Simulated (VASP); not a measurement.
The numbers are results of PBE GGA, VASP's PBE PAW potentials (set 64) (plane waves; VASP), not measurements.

Input for VASP

File POSCAR:
```
ZrSe2
1.0
  3.8082948422   0.0000000000   0.0000000000
 -1.9041474212   3.2980803130   0.0000000000
  0.0000000000   0.0000000000   6.7348504199
Zr Se
1 2
Cart
  0.0000000000   0.0000000000   0.0000000000
 -0.0000019042   2.1987213080   1.7173868571
  1.9041493252   1.0993590050   5.0174635628
```

### KPOINTS
```
Automatic mesh
0
Gamma
9 9 5
0 0 0
```

### INCAR
```
# general
SYSTEM  = ZrSe2
PREC    = Normal
ENCUT   = 400
LREAL   = .False.
LASPH   = .True.

# electronic loop
EDIFF   = 1E-5
NELM    = 100
NELMIN  = 4
ALGO    = Fast
LMAXMIX = 4

# smearing
ISMEAR  = 0
SIGMA   = 0.05

# functional
GGA     = PE

# ions
IBRION  = 2
NSW     = 20
ISIF    = 2
EDIFFG  = -0.03

# output
LWAVE   = .False.
LCHARG  = .False.
```

POTCAR, in this order: Zr_sv Se (PBE.64 set). Program: vasp_std.

Output of the run:

OSZICAR:
```
       N       E                     dE             d eps       ncg     rms          rms(c)
DAV:   1     0.144655658365E+03    0.14466E+03   -0.10026E+04  1600   0.110E+03
DAV:   2    -0.131795357845E+02   -0.15784E+03   -0.15587E+03  2152   0.270E+02
DAV:   3    -0.211448132751E+02   -0.79653E+01   -0.79553E+01  2784   0.573E+01
DAV:   4    -0.213020932243E+02   -0.15728E+00   -0.15725E+00  2200   0.705E+00
DAV:   5    -0.213048093396E+02   -0.27161E-02   -0.27160E-02  2464   0.737E-01    0.113E+01
RMM:   6    -0.194301163141E+02    0.18747E+01   -0.56429E+00  1833   0.119E+01    0.443E+00
RMM:   7    -0.194218256210E+02    0.82907E-02   -0.11139E+00  2082   0.504E+00    0.223E+00
RMM:   8    -0.194271739388E+02   -0.53483E-02   -0.26444E-01  2026   0.266E+00    0.743E-01
RMM:   9    -0.194292115193E+02   -0.20376E-02   -0.20589E-01  2130   0.210E+00    0.684E-01
RMM:  10    -0.194230072506E+02    0.62043E-02   -0.54891E-02  2014   0.152E+00    0.242E-01
RMM:  11    -0.194246073142E+02   -0.16001E-02   -0.24451E-02  2245   0.806E-01    0.153E-01
RMM:  12    -0.194255441257E+02   -0.93681E-03   -0.96914E-03  2390   0.462E-01    0.800E-02
RMM:  13    -0.194257654129E+02   -0.22129E-03   -0.34986E-03  2283   0.255E-01    0.608E-02
RMM:  14    -0.194258503310E+02   -0.84918E-04   -0.15324E-03  2259   0.215E-01    0.393E-02
RMM:  15    -0.194259104286E+02   -0.60098E-04   -0.75784E-04  2109   0.121E-01    0.271E-02
RMM:  16    -0.194259443319E+02   -0.33903E-04   -0.35602E-04  1926   0.763E-02    0.552E-02
RMM:  17    -0.194259570062E+02   -0.12674E-04   -0.13555E-04  1657   0.449E-02    0.556E-02
RMM:  18    -0.194259610234E+02   -0.40173E-05   -0.49326E-05  1545   0.406E-02
   1 F= -.19425961E+02 E0= -.19425842E+02  d E =-.194260E+02
       N       E                     dE             d eps       ncg     rms          rms(c)
DAV:   1    -0.195219118552E+02   -0.95955E-01   -0.64678E+00  1656   0.120E+01    0.137E+00
RMM:   2    -0.195403083270E+02   -0.18396E-01   -0.23719E-01  1638   0.254E+00    0.408E-01
RMM:   3    -0.195428025547E+02   -0.24942E-02   -0.27719E-02  1844   0.953E-01    0.304E-01
RMM:   4    -0.195429378957E+02   -0.13534E-03   -0.54523E-03  1865   0.402E-01    0.668E-02
RMM:   5    -0.195430550355E+02   -0.11714E-03   -0.13987E-03  1927   0.178E-01    0.642E-02
RMM:   6    -0.195430847497E+02   -0.29714E-04   -0.34949E-04  1928   0.848E-02    0.107E-02
RMM:   7    -0.195430984880E+02   -0.13738E-04   -0.13842E-04  1630   0.476E-02    0.111E-02
RMM:   8    -0.195431019035E+02   -0.34155E-05   -0.41442E-05  1406   0.301E-02
   2 F= -.19543102E+02 E0= -.19543101E+02  d E =-.117141E+00
       N       E                     dE             d eps       ncg     rms          rms(c)
DAV:   1    -0.195694062126E+02   -0.26308E-01   -0.95662E+00  1600   0.147E+01    0.178E+00
RMM:   2    -0.195961613488E+02   -0.26755E-01   -0.34776E-01  1628   0.310E+00    0.543E-01
RMM:   3    -0.195998929330E+02   -0.37316E-02   -0.42425E-02  1828   0.116E+00    0.409E-01
RMM:   4    -0.196001205494E+02   -0.22762E-03   -0.90117E-03  1857   0.520E-01    0.668E-02
RMM:   5    -0.196002151219E+02   -0.94572E-04   -0.24741E-03  1992   0.253E-01    0.101E-01
RMM:   6    -0.196002695203E+02   -0.54398E-04   -0.67964E-04  1972   0.109E-01    0.273E-02
RMM:   7    -0.196002926616E+02   -0.23141E-04   -0.23552E-04  1788   0.609E-02    0.101E-02
RMM:   8    -0.196003000417E+02   -0.73801E-05   -0.75190E-05  1490   0.359E-02
   3 F= -.19600300E+02 E0= -.19600300E+02  d E =-.174339E+00
       N       E                     dE             d eps       ncg     rms          rms(c)
DAV:   1    -0.196004874647E+02   -0.19480E-03   -0.64629E-02  2144   0.120E+00    0.122E-01
RMM:   2    -0.196006232085E+02   -0.13574E-03   -0.19074E-03  1481   0.230E-01    0.508E-02
RMM:   3    -0.196006432323E+02   -0.20024E-04   -0.23194E-04  1619   0.879E-02    0.298E-02
RMM:   4    -0.196006486268E+02   -0.53945E-05   -0.55965E-05  1569   0.395E-02
   4 F= -.19600649E+02 E0= -.19600649E+02  d E =-.174688E+00
```

OUTCAR:
```
------------------------ aborting loop because EDIFF is reached ----------------------------------------
  FORCE on cell =-STRESS in cart. coord.  units (eV):
  Direction    XX          YY          ZZ          XY          YZ          ZX
  --------------------------------------------------------------------------------------
  Total       -0.1499263     -0.1499263      0.0100340      0.0000000      0.0000000      0.0000000
  in kB       -2.8396746     -2.8396751      0.1900489      0.0000000      0.0000000      0.0000000
  external PRESSURE =      -1.8297669 kB  Pullay stress =       0.0000000 kB
  volume of cell :       84.59
      direct lattice vectors                 reciprocal lattice vectors
     3.808294842  0.000000000  0.000000000     0.262584711  0.151603343  0.000000000
    -1.904147421  3.298080313  0.000000000     0.000000000  0.303206685  0.000000000
     0.000000000  0.000000000  6.734850420     0.000000000  0.000000000  0.148481397
  FREE ENERGIE OF THE ION-ELECTRON SYSTEM (eV)
  ---------------------------------------------------
  free  energy   TOTEN  =       -19.6006486268 eV

  energy  without entropy=      -19.6006486268  energy(sigma->0) =      -19.60064863

 reached required accuracy - stopping structural energy minimisation
```
(Selected blocks of OUTCAR.)

**CONTCAR**
```
ZrSe2
   1.00000000000000
     3.8082948422000000    0.0000000000000000    0.0000000000000000
    -1.9041474212000000    3.2980803129999998    0.0000000000000000
     0.0000000000000000    0.0000000000000000    6.7348504198999999
  Zr              Se
     1     2
Direct
     0.0000000000000000    0.0000000000000000    1.0000000000000000
     0.3333330000000032    0.6666669999999968    0.2345871309594357
     0.6666669999999968    0.3333330000000032    0.7654128690405643
```

Without a dispersion term in the relaxation, distances and binding between the weakly bound layers, chains or molecules are unreliable, and so is what depends on them.

The compound is ZrSe2 in the 1T layered structure. This run relaxes the ions in a fixed cell. Symmetry was kept, so distortions that lower it aren't found.
